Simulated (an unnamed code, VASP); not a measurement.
**GaP in two plane-wave programs**

Wanted: the spread between two codes on one cell, functional and k mesh. The cell is taken from a series of runs on this material, whose earlier steps may have relaxed, scaled, displaced or heated it; both programs get it as it stands.

Main program and level: unnamed code; plane waves, with VASP 6.6.1 beside it; zone-centre phonons at LDA.

### 1. Starting point

The cell holds 2 atoms: 1 Ga and 1 P. Cell: a = 3.903 Å, b = 3.846 Å, c = 24.600 Å, α = 90.0°, β = 90.0°, γ = 120.5°. Vacuum lies along c.

Structure file:

```cif
data_structure
_symmetry_space_group_name_H-M 'P 1'
_symmetry_Int_Tables_number 1
_cell_length_a 3.9031
_cell_length_b 3.8459
_cell_length_c 24.6000
_cell_angle_alpha 90.000
_cell_angle_beta 90.000
_cell_angle_gamma 120.494
_cell_volume 318.19
loop_
_atom_site_label
_atom_site_type_symbol
_atom_site_fract_x
_atom_site_fract_y
_atom_site_fract_z
_atom_site_occupancy
Ga1 Ga 0.33224 0.66449 0.41257 1
P2 P 0.66776 0.33551 0.40044 1
```

### 2. The unnamed code: zone-centre phonons, LDA

The unnamed code runs on its PAW soft_1 files.

Second derivatives magnify differences that forces hide, and they need a tight electronic threshold.

Input file input.yaml:

```yaml
crystal:
  lattice:
    - [3.903117133, 0.0, 0.0]
    - [-1.9515585665, 3.3139201874, 0.0]
    - [0.0, 0.0, 24.6]
  atoms:
    - { symbol: Ga, position: [0.3322440894, 0.6644881789, 0.412570443] }
    - { symbol: P, position: [0.6677559106, 0.3355118211, 0.4004376871] }
  periodic: [true, true, false]
kpoints:
  mp_grid: { grid: [9, 9, 1] }
hamiltonian:
  xc: lda
  pseudopotentials: { kind: paw, paw: { folder: soft_1 }, xc_functional: pbe }
scf:
  occupations: { method: fixed }
output:
  eigenvalues: true
phonons:
  method: dfpt
```

Launch:

```console
$ dft run input.yaml --threads 4 --pin off --max-ram 16384MiB --backend cpu --events-out ev --progress --plain --runs-dir out
```

Numbers of over 12 decimals in the logs are rounded to 6 here.

What it wrote:

```text
zone centre: on kpoints.mp_grid the ground state, and the responses unless they are solved on pairs of k-points, stand on 25 of the mesh's 81 k-points, reduced under 2 symmetry operations, with k and −k counted as one. Each operation leaves every solved displacement unchanged or reverses it
Engine: dft, aarch64-unknown-linux-gnu
Pseudopotentials: kind: paw
Pseudopotential: Ga, paw, valence charge 13, recommended cutoff 420 eV (normal), soft_1/Ga.paw
Pseudopotential: P, paw, valence charge 5, recommended cutoff 420 eV (normal), soft_1/P.paw
Functional definition: SPW92
  exchange = slater_x
  correlation = pw_c
Crystal: 2 atoms, lattice volume = 318.192 Å³
Basis set: ecut = 420 eV, 6279 PW (Γ), exchange–correlation on 54×54×360 points (8 copies of the dense FFT grid, shifted against one another)
Bands: 13, of which v1, the nominal top of the filled ones, is band 9 counted from 1 (8 counted from 0)
Symmetry: 2 space group operations
k-points: 25 of 81 (time reversal used)
Non-local potential: Ga, projectors of the file, l = 0: 2, l = 1: 2, l = 2: 3, l = 3: 1
Non-local potential: P, projectors of the file, l = 0: 2, l = 1: 2, l = 2: 1
PAW form: soft (Blöchl's): semilocal exchange-correlation on the pseudo side does not see the compensation charge
PAW frozen core: Ga, regenerated for the run's functional, and the local potential with it (the file was generated under x = pbe(κ = 0.804, μ = 0.219515), c = pbe(β = 0.066725))
PAW frozen core: P, regenerated for the run's functional, and the local potential with it (the file was generated under x = pbe(κ = 0.804, μ = 0.219515), c = pbe(β = 0.066725))
PAW one-centre angular grid: Ga, 590 points (default); XC on 64 Gauss nodes
PAW one-centre angular grid: P, 110 points (default); XC on 64 Gauss nodes
Initial density: superposition of atomic densities (neutral atoms: chi_scale 0, normalization atom)
Initial wavefunctions: pseudopotential atomic-orbital guess
Functional: x = slater, c = lda
SCF iter   1: F=—  HF=-4433.098666 eV  |F-HF|=—  |Δ(HF+E_count)|=         —  Δρ=1.74e-2  dr2=1.55e0  ethr=3.10e-3  ⟨swp⟩=7.7  Hψ=2242  notcnv=0  defer=44
preconditioner: auto → none  [insulator: Δε(μ)=1.788 eV  Ē_g=14.605 eV  n_scr=12 (ndim 8)  ℏωp=8.8 eV  f_vac=0.781  ε∞_Penn≈1.4]
SCF iter   2: F=—  HF=-4432.727451 eV  |F-HF|=—  |Δ(HF+E_count)|=   3.71e-1  Δρ=8.93e-3  dr2=4.81e-1  ethr=3.10e-3  ⟨swp⟩=4.5  Hψ=1026  notcnv=0  defer=49
SCF iter   3: F=—  HF=-4432.653405 eV  |F-HF|=—  |Δ(HF+E_count)|=   7.40e-2  Δρ=4.57e-3  dr2=1.55e-1  ethr=2.67e-3  ⟨swp⟩=4.3  Hψ=859  notcnv=0  defer=51
SCF iter   4: F=—  HF=-4432.625374 eV  |F-HF|=—  |Δ(HF+E_count)|=   2.80e-2  Δρ=2.20e-3  dr2=1.26e-2  ethr=8.58e-4  ⟨swp⟩=3.1  Hψ=675  notcnv=0  defer=50
SCF iter   5: F=—  HF=-4432.622461 eV  |F-HF|=—  |Δ(HF+E_count)|=   2.91e-3  Δρ=8.64e-4  dr2=1.27e-3  ethr=7.00e-5  ⟨swp⟩=3.1  Hψ=707  notcnv=0  defer=50
SCF iter   6: F=—  HF=-4432.622439 eV  |F-HF|=—  |Δ(HF+E_count)|=   2.27e-5  Δρ=1.89e-4  dr2=3.65e-5  ethr=7.05e-6  ⟨swp⟩=3.4  Hψ=684  notcnv=0  defer=50
SCF iter   7: F=—  HF=-4432.622453 eV  |F-HF|=—  |Δ(HF+E_count)|=   1.44e-5  Δρ=2.70e-5  dr2=3.28e-6  ethr=2.03e-7  ⟨swp⟩=2.7  Hψ=611  notcnv=0  defer=50
SCF iter   8: F=—  HF=-4432.622453 eV  |F-HF|=—  |Δ(HF+E_count)|=   2.12e-7  Δρ=3.18e-6  dr2=2.33e-8  ethr=1.82e-8  ⟨swp⟩=2.6  Hψ=475  notcnv=0  defer=48
SCF iter   9: F=—  HF=-4432.622457 eV  |F-HF|=—  |Δ(HF+E_count)|=   4.46e-6  Δρ=6.80e-7  dr2=1.03e-9  ethr=1.30e-10  ⟨swp⟩=3.6  Hψ=742  notcnv=0  defer=45
SCF iter  10: F=-4432.622457 eV  HF=-4432.622457 eV  |F-HF|=1.91e-11  |Δ(HF+E_count)|=  3.46e-11  Δρ=1.15e-7  dr2=4.68e-11  ethr=1.00e-12  ⟨swp⟩=21.6  Hψ=3565  notcnv=0
SCF 1 converged in 10 iterations: F = -4432.622457 eV  dr2 = 4.68e-11
  greatest PAW one-centre occupation: 0.995 electrons in one spin orbital (limit 2), on the Ga atom at site 0 (counted from 0), in its partial waves of l = 2
DFPT response loops at Γ: preconditioner auto → none (the input reference at scf.mixing.eps_inf says where Resta's filter doesn't serve); β = 0.50; Broyden in place of MSR1
SCF converged after 10 iterations
Free energy (F): -4432.622457 eV
Harris-Foulkes:  -4432.622457 eV  (|F-HF|=1.91e-11)
Internal energy: -4432.622457 eV  (E = F + TS)
E sigma→0 (E₀):  -4432.622457 eV
Fermi energy:    -5.550640 eV
--- Per-component energies (eV) ---
  E_band       = -282.881359
  E_kinetic    = 179.601614
  E_local      = -14196.253967  (includes V_loc(G=0)·N_el)
  E_nonlocal   = -58.329851
  E_hartree    = 7162.162495
  E_xc         = -134.178354
  E_vxc        = -116.234316  (∫ρ·V_xc dr)
  E_paw        = -2443.511802  (= ΣΔE_a)
  E_vpaw       = -415.989928  (= ΣTr[D̂ρ^β])
  E_aug_tail   = -0.000222  (compensation charges beyond the density's cutoff)
  E_ewald      = 5056.041797
  E_core_change = 1.845833  (= ΣΔE_core)
  E_smearing   = -0.000000  (= −TS)
  E_closure    = 0.000000  (closes the sum)
  Σ components = -4432.622457   (vs F -4432.622457, Δ=0.00e0)
--- Band table (eV; the first three rows and the last of 25) ---
  k-point 0: bands = [... 5 lower, -16.7738, -7.9008, -6.2327, -6.0658, -4.0225, -1.5865 (-1.5866°), -0.9100, -0.7947]
  k-point 1: bands = [... 5 lower, -16.6426, -7.8333, -7.1611, -6.4885, -3.1910, -1.4851 (-1.4851°), -0.7945, -0.3779]
  k-point 2: bands = [... 5 lower, -16.2566, -9.0731, -7.2707, -7.0141, -2.9877, -1.4324 (-1.4323°), -0.1588, 0.3692]
  k-point 24: bands = [... 5 lower, -15.3982, -11.0662, -8.4808, -6.3616, -2.5739, -0.6713, 0.0914, 0.7428]
  ° read free of the cell's end (the report's vacuum.weakly_bound_levels)
--- Phonons (Γ-DFPT): 6 representative perturbations + reference, on 25 of 81 k-points (Σ response iterations 25) ---
  k mesh reduced under 2 symmetry operations, with k and −k counted as one. Each operation leaves every solved displacement unchanged or reverses it
  ASR residual: 1.722e-4 → 0.000e0 eV/Å²; symmetrization residual: 2.450e-6 eV/Å²
  ASR residual per site (eV/Å²): 1.43e-4 1.72e-4
  Γ frequencies (cm⁻¹): 0.00 0.00 0.00 104.22 421.64 426.23
  non-analytic LO–TO correction: not included (Born effective charges unavailable; polar crystals: no LO–TO splitting at Γ)
```

Wall time 18 s (4 threads of Arm Neoverse V2, shared host); peak memory 0.75 GiB.

In the SCF lines HF is the Harris–Foulkes energy and dr2 the Hartree energy of the density residual, in eV; the loop may stop once dr2 is under the threshold and the program's other checks hold. Hψ counts applications of the Hamiltonian.

[end of part 1 of 3]

[Lines on the potential files, build, host, timing and source positions are cut from VASP's logs without a mark.]

[Logs are printed without paths, hosts, clocks, repeated set-up lines and the standing remarks that a program may print on its own settings, such as how far it seeks lower states.]

[Hosts, paths, dates, database ids (printed as entryN), source tags and the programs' standing remarks are cut or masked in the printed files.]
